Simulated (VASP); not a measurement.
VASP runs on Bi2S3 (space group Pnma) share one base input (PBE GGA, plane waves, VASP's PBE PAW potentials (set 64)) and change the settings named in each case.

File KPOINTS:
```
Automatic mesh
0
Gamma
1 3 1
0 0 0
```

### POSCAR
```
Bi2S3
1
   11.8185060000     0.0000000000     0.0000000000
    0.0000000000     4.0753470000     0.0000000000
    0.0000000000     0.0000000000    11.3771360000
Bi S
8 12
Direct
  0.0175500000   0.2500000000   0.3263400000
  0.9824500000   0.7500000000   0.6736600000
  0.4824500000   0.7500000000   0.8263400000
  0.5175500000   0.2500000000   0.1736600000
  0.1564700000   0.7500000000   0.0326400000
  0.8435300000   0.2500000000   0.9673600000
  0.3435300000   0.2500000000   0.5326400000
  0.6564700000   0.7500000000   0.4673600000
  0.4517900000   0.7500000000   0.3712500000
  0.5482100000   0.2500000000   0.6287500000
  0.0482100000   0.2500000000   0.8712500000
  0.9517900000   0.7500000000   0.1287500000
  0.1216000000   0.7500000000   0.4435500000
  0.8784000000   0.2500000000   0.5564500000
  0.3784000000   0.2500000000   0.9435500000
  0.6216000000   0.7500000000   0.0564500000
  0.7106400000   0.2500000000   0.3086600000
  0.2893600000   0.7500000000   0.6913400000
  0.7893600000   0.7500000000   0.8086600000
  0.2106400000   0.2500000000   0.1913400000
```

### INCAR
```
ALGO = Normal
EDIFF = 1E-6
ENCUT = 300
GGA = PE
ISIF = 2
ISMEAR = -1
LASPH = .TRUE.
LCHARG = .FALSE.
LMAXMIX = 4
LREAL = Auto
LWAVE = .FALSE.
NELM = 100
PREC = Accurate
SIGMA = 0.05
SYSTEM = Bi2S3
```

POTCAR, in this order: Bi_d S (PBE.64 set). Program: vasp_std.

| change | E(σ→0) (eV/atom) | pressure (GPa) | largest force (eV/Å) |
|---|---|---|---|
| base run | -4.3668 | -2.63 | 0.419 |
| ENCUT = 210 | -4.3413 | -10.89 | 0.380 |
| KPOINTS 1×1×1 Γ-centred mesh | -3.3593 | 5.13 | 0.623 |
| GGA_COMPAT = .FALSE., LNONCOLLINEAR = .TRUE., LSORBIT = .TRUE., MAGMOM = 0.0 0.0 0.0 0.0 0.0 0.0 0.0 0.0 0.0 0.0 0.0 0.0 0.0 0.0 0.0 0.0 0.0 0.0 0.0 0.0 0.0 0.0 0.0 0.0 0.0 0.0 0.0 0.0 0.0 0.0 0.0 0.0 0.0 0.0 0.0 0.0 0.0 0.0 0.0 0.0 0.0 0.0 0.0 0.0 0.0 0.0 0.0 0.0 0.0 0.0 0.0 0.0 0.0 0.0 0.0 0.0 0.0 0.0 0.0 0.0, program vasp_ncl | -4.6073 | (withheld) | (withheld) |
| KPOINTS 3×8×3 Γ-centred mesh | -4.3719 | -2.68 | 0.357 |
| NBANDS = 104 | -4.3668 | -2.62 | 0.419 |

Problem. Some entries are withheld; supply them.

Solution. 
- GGA_COMPAT = .FALSE., LNONCOLLINEAR = .TRUE., LSORBIT = .TRUE., MAGMOM = 0.0 0.0 0.0 0.0 0.0 0.0 0.0 0.0 0.0 0.0 0.0 0.0 0.0 0.0 0.0 0.0 0.0 0.0 0.0 0.0 0.0 0.0 0.0 0.0 0.0 0.0 0.0 0.0 0.0 0.0 0.0 0.0 0.0 0.0 0.0 0.0 0.0 0.0 0.0 0.0 0.0 0.0 0.0 0.0 0.0 0.0 0.0 0.0 0.0 0.0 0.0 0.0 0.0 0.0 0.0 0.0 0.0 0.0 0.0 0.0, program vasp_ncl, pressure (GPa): -2.23
- GGA_COMPAT = .FALSE., LNONCOLLINEAR = .TRUE., LSORBIT = .TRUE., MAGMOM = 0.0 0.0 0.0 0.0 0.0 0.0 0.0 0.0 0.0 0.0 0.0 0.0 0.0 0.0 0.0 0.0 0.0 0.0 0.0 0.0 0.0 0.0 0.0 0.0 0.0 0.0 0.0 0.0 0.0 0.0 0.0 0.0 0.0 0.0 0.0 0.0 0.0 0.0 0.0 0.0 0.0 0.0 0.0 0.0 0.0 0.0 0.0 0.0 0.0 0.0 0.0 0.0 0.0 0.0 0.0 0.0 0.0 0.0 0.0 0.0, program vasp_ncl, largest force (eV/Å): 0.398

The pressures include Pulay stress from the finite cutoff, which is why the value at ENCUT = 210 is so much more negative. Energies of different potentials or functionals have different zeros.  Unless said otherwise, spin-orbit coupling is left out, though it shifts the bands of the heavy elements here.

Left out are runs that ran out of time, are held back, or changed the cell or the kind of run, fixed moments of cells without a moment, rows past the twelfth, gaps on odd meshes, pressures of charged cells and columns that move by less than the noise.

The structure comes from a computed database's Bi2S3 entry. The cell was not relaxed at this level, forces remain on its atoms, its lattice was scaled by up to 2.5 %.
